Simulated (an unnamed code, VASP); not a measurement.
# Cross-check of NaCoF3 (perovskite prototype) between VASP and the unnamed code, part 2 of 2

Aim: how closely do two programs agree when they are given the same cell, functional and k mesh? The cell is invented: As first built, before any earlier steps moved the atoms or strained the cell (in the runner's words): perovskite prototype, lattice guessed from radii. It may not be a known or stable phase. The cell is taken from a series of runs on this material, whose earlier steps may have relaxed, scaled, displaced or heated it; both programs get it as it stands.

VASP 6.6.1 and the unnamed code.

So far: Starting point; VASP: relaxation of cell and atoms, PBEsol, DFT+U.

## (3) the unnamed code: relaxation of cell and atoms, PBEsol, DFT+U

Level of this step: the unnamed code beside VASP: Kohn-Sham DFT, plane waves, PBEsol, DFT+U (unnamed code).

The unnamed code runs on its default PAW (the set named soft_2) files.

The same cell, functional, mesh and smearing now go to the unnamed code, which takes its cutoff from its data sets.

Input file input.yaml:

```yaml
crystal:
  lattice:
    - [4.03, 0.0, 0.0]
    - [0.0, 4.03, 0.0]
    - [0.0, 0.0, 4.03]
  atoms:
    - { symbol: Na, position: [0.5, 0.5, 0.5] }
    - { symbol: Co, position: [0.0, 0.0, 0.0], spin: 3.0 }
    - { symbol: F, position: [0.5, 0.0, 0.0] }
    - { symbol: F, position: [0.0, 0.5, 0.0] }
    - { symbol: F, position: [0.0, 0.0, 0.5] }
magnetization:
  spin_polarized: true
kpoints:
  mp_grid: { grid: [6, 6, 6] }
hamiltonian:
  xc: pbesol
  hubbard: { sites: [{ species: Co, l: d, u_eff: 3.15 }] }
scf:
  occupations: { method: fermi_dirac, width: 0.05 }
output: {}
relax:
  cell: {}
  max_steps: 40
```

Launch:

```bash
$ dft run input.yaml --threads 2 --pin off --max-ram 5120MiB --backend cpu --events-out ev --progress --plain --runs-dir out
```

Numbers of over 12 decimals in the logs are rounded to 6 here.

The log of the run:

```text
Na: projections on atomic orbitals take those of the free atom [He] 2s2 2p6 3s1, of charge +0.00 (hamiltonian.pseudopotentials.projection_atoms); the dataset's partial waves leave at most 1.8e-8 of an orbital's norm unspanned inside its sphere
Co: projections on atomic orbitals take those of the free atom [Ne] 3s2 3p6 3d7 4s2, of charge +0.00 (hamiltonian.pseudopotentials.projection_atoms); the dataset's partial waves leave at most 1.4e-6 of an orbital's norm unspanned inside its sphere
F: projections on atomic orbitals take those of the free atom [He] 2s2 2p5, of charge +0.00 (hamiltonian.pseudopotentials.projection_atoms); the dataset's partial waves leave at most 1.6e-8 of an orbital's norm unspanned inside its sphere
Engine: dft, aarch64-unknown-linux-gnu
Pseudopotentials: kind: paw
Pseudopotential: Na, paw, valence charge 9, recommended cutoff 420 eV (normal), Na.paw
Pseudopotential: Co, paw, valence charge 17, recommended cutoff 420 eV (normal), Co.paw
Pseudopotential: F, paw, valence charge 7, recommended cutoff 420 eV (normal), F.paw
Functional definition: PBEsol
  exchange = pbesol_x
  correlation = pbesol_c
Crystal: 5 atoms, lattice volume = 65.451 Å³
Basis set: ecut = 420 eV, 1309 PW (Γ), exchange–correlation on 54×54×54 points (8 copies of the dense FFT grid, shifted against one another)
Bands: 30, of which v1, the nominal top of the filled ones, is band 24 counted from 1 (23 counted from 0)
Symmetry: 48 space group operations
Space group: Pm-3m (ITA 221), of the structure as read, at distance tolerance 4.0e-5 Å
Magnetic group: BNS 221.92 (UNI 1594), of the structure as read, at distance tolerance 4.0e-5 Å
k-points: 20 of 216
Non-local potential: Na, projectors of the file, l = 0: 3, l = 1: 2, l = 2: 1
Non-local potential: Co, projectors of the file, l = 0: 3, l = 1: 2, l = 2: 3, l = 3: 1
Non-local potential: F, projectors of the file, l = 0: 2, l = 1: 2, l = 2: 1
PAW form: soft (Blöchl's): semilocal exchange-correlation on the pseudo side does not see the compensation charge
PAW frozen core: Na, regenerated for the run's functional, and the local potential with it (the file was generated under x = pbe(κ = 0.804, μ = 0.219515), c = pbe(β = 0.066725))
PAW frozen core: Co, regenerated for the run's functional, and the local potential with it (the file was generated under x = pbe(κ = 0.804, μ = 0.219515), c = pbe(β = 0.066725))
PAW frozen core: F, regenerated for the run's functional, and the local potential with it (the file was generated under x = pbe(κ = 0.804, μ = 0.219515), c = pbe(β = 0.066725))
PAW one-centre angular grid: Na, 110 points (default); XC on 64 Gauss nodes
PAW one-centre angular grid: Co, 590 points (default); XC on 64 Gauss nodes
PAW one-centre angular grid: F, 110 points (default); XC on 64 Gauss nodes
Initial density: superposition of atomic densities (chi_scale 0.1, normalization cell, long waves kept (reshape's long-wave potential 0.01 eV rms))
Starting moments: Σ|m| = 3 μB on 1 of 5 sites
Initial wavefunctions: pseudopotential atomic-orbital guess
Functional: x = pbesol(κ = 0.804, μ = 0.123457), c = pbesol(β = 0.046)
SCF iter   1: F=—  HF=-8993.251187 eV  |F-HF|=—  |Δ(HF+E_count)|=         —  Δρ=4.40e-1 (↑1.63e-1 ↓4.40e-1)  dr2=1.75e2  dr2_m=1.54e1  M=0.547 μB ∫|m|=0.549 μB  β_m=0.30  ethr=3.10e-3  ⟨swp⟩=5.9  Hψ=4951  notcnv=0
preconditioner: auto → Kerker (q_TF=auto, 2.582 Å⁻¹)  [metal: Δε(μ)=0.006 eV  Ē_g=17.983 eV  σ=0.050 eV  W_gap=0.03  n_scr=18 (ndim 8)  ℏωp=27.9 eV  f_vac=0.052  D(μ)=9.82/eV (n_scr^D=170)]
spin=Collinear: Kerker preconditioning applied to the charge; magnetization (m = ρ↑ − ρ↓) channel mixes plain (no charge-response kernel on spin).
SCF iter   2: F=—  HF=-8970.941061 eV  |F-HF|=—  |Δ(HF+E_count)|=    2.23e1  Δρ=1.03e-1 (↑4.98e-2 ↓1.03e-1)  dr2=3.70e0  dr2_m=1.44e0  M=3.000 μB ∫|m|=3.002 μB  β_m=1.00  ethr=3.10e-3  ⟨swp⟩=3.8  Hψ=3258  notcnv=0  defer=40
SCF iter   3: F=—  HF=-8969.954839 eV  |F-HF|=—  |Δ(HF+E_count)|=   9.86e-1  Δρ=3.56e-2 (↑3.34e-2 ↓3.56e-2)  dr2=1.34e0  dr2_m=9.25e-3  M=3.000 μB ∫|m|=3.006 μB  β_m=1.00  ethr=3.10e-3  ⟨swp⟩=2.5  Hψ=2692  notcnv=0  defer=43
SCF iter   4: F=—  HF=-8970.317369 eV  |F-HF|=—  |Δ(HF+E_count)|=   3.63e-1  Δρ=1.76e-2 (↑1.76e-2 ↓1.32e-2)  dr2=4.79e-1  dr2_m=6.37e-3  M=3.000 μB ∫|m|=3.008 μB  β_m=0.30  ethr=2.84e-3  ⟨swp⟩=2.5  Hψ=2695  notcnv=0  defer=47
Mixer restart at iter 4: flushing history
spin-set hold released at iteration 4 (site moments contracting): the magnetisation degrees of freedom join the quasi-Newton model from the next iteration; the mixer history was flushed
SCF iter   5: F=—  HF=-8970.289334 eV  |F-HF|=—  |Δ(HF+E_count)|=   2.80e-2  Δρ=9.05e-3 (↑6.25e-3 ↓9.05e-3)  dr2=1.16e-1  dr2_m=1.14e-2  M=3.000 μB ∫|m|=3.016 μB  β_m=0.45  ethr=1.02e-3  ⟨swp⟩=2.5  Hψ=2323  notcnv=0  defer=47
[...]
k-point 0 ↑: bands = [... 20 lower, 1.6016, 1.6289, 1.6289, 2.0185, 2.0185, 7.6071, 13.3557, 15.5822, ... 2 higher]
  k-point 1 ↑: bands = [... 20 lower, 1.5944, 1.6050, 2.2445, 2.4604, 2.4711, 8.0864, 13.3806, 14.8024, ... 2 higher]
  k-point 2 ↑: bands = [... 20 lower, 1.5884, 1.6046, 2.5898, 2.9331, 3.1168, 9.3000, 12.3984, 15.0354, ... 2 higher]
[...]
- [0.0018212, 0.0018212, 4.009080]
  atoms:
    - { symbol: Na, position: [0.5, 0.5, 0.500000] }
    - { symbol: Co, position: [0, 0, 0] }
    - { symbol: F, position: [0.5, 0, 0] }
    - { symbol: F, position: [0, 0.5, 0] }
    - { symbol: F, position: [0, 0, 0.5] }
--- Search for a lower minimum behind the relaxation: the rows below count on from the relaxation's ---
iter 1 solved again at ethr=1.41e-7 eV; its pass at ethr=3.10e-3 eV (dr2=6.63e-5 eV) is discarded
SCF iter   1: F=—  HF=-8971.329305 eV  |F-HF|=—  |Δ(HF+E_count)|=         —  Δρ=4.85e-7 (↑4.23e-7 ↓4.85e-7)  dr2=1.78e-10  dr2_m=4.21e-11  M=3.000 μB ∫|m|=3.022 μB  β_m=0.30  ethr=1.41e-7  ⟨swp⟩=3.1  Hψ=12768  notcnv=0
eigensolver tolerance schedule: the retry pair's looser diagonalisation over-reported the residual by 373391.72 of it (diagonalisation noise at an unbounded share of the residual, at the tolerance the schedule requests for it); recorded, not acted on — ethr = c·dr2/N_el stays at c = 1.0e-1
spin=Collinear: Resta preconditioning applied to the charge; magnetization (m = ρ↑ − ρ↓) channel mixes plain (no charge-response kernel on spin).
SCF iter   2: F=-8971.329305 eV  HF=-8971.329305 eV  |F-HF|=7.28e-12  |Δ(HF+E_count)|=   1.75e-8  Δρ=1.74e-7 (↑1.74e-7 ↓1.65e-7)  dr2=2.08e-11  dr2_m=2.50e-12  M=3.000 μB ∫|m|=3.022 μB  ethr=1.00e-12  ⟨swp⟩=4.0  Hψ=6195  notcnv=0
SCF 1 converged in 2 iterations: F = -8971.329305 eV  dr2 = 2.08e-11
iter 1 solved again at ethr=1.00e-12 eV; its pass at ethr=2.13e-6 eV (dr2=2.06e-11 eV) is discarded
SCF iter   1: F=—  HF=-8971.329305 eV  |F-HF|=—  |Δ(HF+E_count)|=         —  Δρ=1.73e-7 (↑1.73e-7 ↓1.64e-7)  dr2=2.05e-11  dr2_m=2.52e-12  M=3.000 μB ∫|m|=3.022 μB  ethr=1.00e-12  ⟨swp⟩=1.0  Hψ=19854  notcnv=0
spin=Collinear: Resta preconditioning applied to the charge; magnetization (m = ρ↑ − ρ↓) channel mixes plain (no charge-response kernel on spin).
SCF iter   2: F=—  HF=-8971.329305 eV  |F-HF|=—  |Δ(HF+E_count)|=   2.34e-7  Δρ=6.06e-5 (↑3.06e-5 ↓6.06e-5)  dr2=2.50e-6  dr2_m=2.75e-7  M=3.000 μB ∫|m|=3.022 μB  ethr=2.13e-6  ⟨swp⟩=1.0  Hψ=13506  notcnv=0
SCF iter   3: F=—  HF=-8971.329305 eV  |F-HF|=—  |Δ(HF+E_count)|=   2.48e-7  Δρ=6.32e-6 (↑4.77e-6 ↓6.32e-6)  dr2=4.72e-8  dr2_m=7.47e-10  M=3.000 μB ∫|m|=3.022 μB  ethr=2.13e-10  ⟨swp⟩=2.0  Hψ=10544  notcnv=0
SCF iter   4: F=-8971.329305 eV  HF=-8971.329305 eV  |F-HF|=1.82e-12  |Δ(HF+E_count)|=   1.37e-8  Δρ=1.61e-7 (↑6.81e-8 ↓1.61e-7)  dr2=9.14e-12  dr2_m=2.42e-12  M=3.000 μB ∫|m|=3.022 μB  ethr=1.29e-10  ⟨swp⟩=1.0  Hψ=8704  notcnv=0
a single-point calculation of the run's input, under the relaxation's own `scf.mixing.negative_modes` where the relaxation goes by `scf.lower_state_search: light` itself or types `scf.max_iter`, was made at the relaxed geometry, from the density of the relaxation's final state, in 6 SCF iterations in all. It converged +0.0 meV from the relaxation's final energy, with moments (0.00, 2.59, 0.06, 0.06, 0.06 Bohr magnetons, atom by atom), which does not count as lower, and the relaxation's result stands. No further magnetic order was relaxed to its end, and one can end lower (see `relax.adjacent_minimum`). [rest of the remark cut]
SCF converged after 4 iterations
Magnetization: 3.0000 μB (25.0000 up, 22.0000 down)
Absolute magnetization: 3.0196 μB (∫|ρ↑−ρ↓|, with the PAW one-centre terms)
Spin contamination: 0.0028 ħ² per cell (⟨S²⟩ above its minimum at these occupations)
Per-site moments (μB) at R_I (Å): [(-0.000487952, 1.168844), (2.593920, 0.826873), (0.064385, 0.826873), (0.064385, 0.826873), (0.064385, 0.826873)]
Free energy (F): -8971.329305 eV
Harris-Foulkes:  -8971.329305 eV  (|F-HF|=3.64e-12)
Internal energy: -8971.329305 eV  (E = F + TS)
E sigma→0 (E₀):  -8971.329305 eV
Fermi energy:    6.111884 eV
--- Per-component energies (eV) ---
  E_band       = -766.816538
  E_kinetic    = 1179.160782
  E_local      = -7156.090787  (includes V_loc(G=0)·N_el)
  E_nonlocal   = 807.769469
  E_hartree    = 2846.400893
  E_xc         = -426.797783
  E_vxc        = -551.383840  (∫ρ·V_xc dr)
  E_hubbard    = 0.377645  (on-site DFT+U / exact-exchange correction)
  E_vhub       = -10.625631  (the Hubbard potential's part of the band-sum identity)
  E_paw        = -2321.470281  (= ΣΔE_a)
  E_vpaw       = -728.453879  (= ΣTr[D̂ρ^β])
  E_aug_tail   = 0.005681  (compensation charges beyond the density's cutoff)
  E_ewald      = -3901.055365
  E_core_change = 0.370441  (= ΣΔE_core)
  E_smearing   = -0.000000  (= −TS)
  E_closure    = 0.000000  (closes the sum)
  Σ components = -8971.329305   (vs F -8971.329305, Δ=0.00e0)
--- Forces (eV/Å), atoms counted from 1 ---
  atom   1  Na     0.00000000    -0.00000000    -0.00000000
  atom   2  Co     0.00000000    -0.00000000     0.00000000
  atom   3  F     -0.00000000     0.00000000     0.00000000
  atom   4  F     -0.00000000    -0.00000000     0.00000000
  atom   5  F      0.00000000     0.00000000    -0.00000000
  max |Σ_I F_I| component: 2.10e-29 eV/Å
--- Stress (GPa, compression-positive) ---
        0.003420      -0.004200       0.004200
       -0.004200       0.003420       0.004200
        0.004200       0.004200       0.003420
  P = ⅓ Tr σ = 0.0034 GPa (0.034 kbar)
--- Band table (eV; the first three rows and the last of 64) ---
  k-point 0 ↑: bands = [... 20 lower, 1.6016, 1.6289, 1.6289, 2.0185, 2.0185, 7.6071, 13.3557, 15.5822, ... 2 higher]
  k-point 1 ↑: bands = [... 20 lower, 1.5944, 1.6050, 2.2445, 2.4604, 2.4711, 8.0864, 13.3806, 14.8024, ... 2 higher]
  k-point 2 ↑: bands = [... 20 lower, 1.5884, 1.6046, 2.5898, 2.9331, 3.1168, 9.3000, 12.3984, 15.0354, ... 2 higher]
  k-point 31 ↓: bands = [... 20 lower, 4.8603, 4.8603, 8.0156, 9.7014, 9.7014, 12.3650, 14.4866, 14.5114, ... 2 higher]
--- Relaxed structure (9 steps of the walk, 9 accepted, 4 SCFs on fresh bases) ---
  F+E_penalty+E_count = -8971.32930525 eV   max|allowed force component| = 1.304e-29 eV/Å   (the final SCF, on the basis selected at the relaxed cell)
  cell:  # Å, volume = 64.4368 Å³
    - [4.009080, -0.0018212, 0.0018212]
    - [-0.0018212, 4.009080, 0.0018212]
    - [0.0018212, 0.0018212, 4.009080]
  atoms:
    - { symbol: Na, position: [0.5, 0.5, 0.500000] }
    - { symbol: Co, position: [0, 0, 0] }
    - { symbol: F, position: [0.5, 0, 0] }
    - { symbol: F, position: [0, 0.5, 0] }
    - { symbol: F, position: [0, 0, 0.5] }
```

It took 1.7 min on 2 threads of Arm Neoverse V2, shared host; peak memory 0.92 GiB.

## (4) Differences

Known differences besides the potentials themselves: U acts on the PAW sphere in VASP and on atomic orbitals in the unnamed code, so only states and trends compare; the data sets hold 47 valence electrons in the unnamed code (on its default PAW (the set named soft_2) files) and 37 in VASP; the cutoff is 420 eV in the unnamed code and 600 eV in VASP; the unnamed code makes its cores anew for this functional, VASP keeps those of its PBE data sets; site moments are counted in spheres of each program's own size. Total energies have different zeros and are not compared.

The two programs side by side:

```
                                         quantity  unnamed  VASP  difference
                                      volume (Å³)   64.44  61.92     +4.07 %
edge a after relaxation, in the typed setting (Å)   4.009  3.956     +1.34 %
                                total moment (μB)    3.00   3.00        0.00
                               moment on Co2 (μB)    2.59   2.77       -0.18
                                moment on F3 (μB)    0.06   0.08       -0.01
                                moment on F4 (μB)    0.06   0.08       -0.01
                                moment on F5 (μB)    0.06   0.08       -0.01
```

The run of VASP shows no gap on this mesh, while the other program finds a gap of 2.38 eV: the two runs may hold unlike electronic states.

## (5) Outcome

```json
{
  "difference in volume (relaxation of cell and atoms, PBEsol, DFT+U)": "4.1 %"
}
```

What this shows: The difference in volume is 4.1 % (relaxation of cell and atoms, PBEsol, DFT+U). The data sets hold unlike numbers of valence electrons (47 in the unnamed code and 37 in VASP), so part of the differences may come from the potentials. The two walks of the relaxation of cell and atoms, PBEsol, DFT+U pair probably ended in different structures or states, so their differences don't measure the programs' agreement. What causes the difference of the relaxation of cell and atoms, PBEsol, DFT+U pair stays open here. How closely two codes agree says nothing of how well the functional describes the real material.

[Lines on the potential files, build, host, timing and source positions are cut from VASP's logs without a mark.]

[Logs are printed without paths, hosts, clocks, repeated set-up lines and the standing remarks that a program may print on its own settings, such as how far it seeks lower states.]

[Hosts, paths, dates, database ids (printed as entryN), source tags and the programs' standing remarks are cut or masked in the printed files.]

[VASP runs that did not converge can be left out without a line of their own.]
